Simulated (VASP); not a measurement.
OSZICAR of a VASP run on Yb (fcc):

### OSZICAR
```
       N       E                     dE             d eps       ncg     rms          rms(c)
DAV:   1     0.275042999779E+01    0.27504E+01   -0.44086E+03   928   0.858E+02
DAV:   2    -0.121561664522E+01   -0.39660E+01   -0.39463E+01  1176   0.479E+01
DAV:   3    -0.124106440462E+01   -0.25448E-01   -0.25344E-01  1248   0.430E+00
DAV:   4    -0.124111792141E+01   -0.53517E-04   -0.53513E-04  1248   0.179E-01
DAV:   5    -0.124111805892E+01   -0.13752E-06   -0.13756E-06  1224   0.718E-03    0.746E+00
DAV:   6    -0.125164268444E+01   -0.10525E-01   -0.19132E-03  1080   0.407E-01    0.447E+00
DAV:   7    -0.125805607232E+01   -0.64134E-02   -0.42031E-03  1064   0.655E-01    0.628E-02
DAV:   8    -0.125812371751E+01   -0.67645E-04   -0.92467E-05  1048   0.102E-01    0.166E-02
DAV:   9    -0.125813041618E+01   -0.66987E-05   -0.85702E-06  1240   0.324E-02    0.350E-03
DAV:  10    -0.125812933968E+01    0.10765E-05   -0.23887E-06   984   0.124E-02    0.281E-03
DAV:  11    -0.125812941291E+01   -0.73233E-07   -0.51059E-08   808   0.218E-03
   1 F= -.12581294E+01 E0= -.12579824E+01  d E =-.441189E-03
```

Task: Which electronic solver shows in the log?

Result: It is blocked Davidson (ALGO = Normal, or the opening steps of other solvers). The INCAR had ALGO = Normal.

Task: Can the final energy be trusted as converged?

Result: The calculation finished and met its thresholds. It stopped with EDIFF = 1E-7, NELM = 100 (revPBE GGA, plane waves, VASP's PBE PAW potentials (set 64)). The 4f electrons are frozen in the core of the lanthanide potential, so the filled 4f levels of divalent Yb are missing from the bands.

The crystal is elemental Yb in the fcc structure. It was relaxed first.
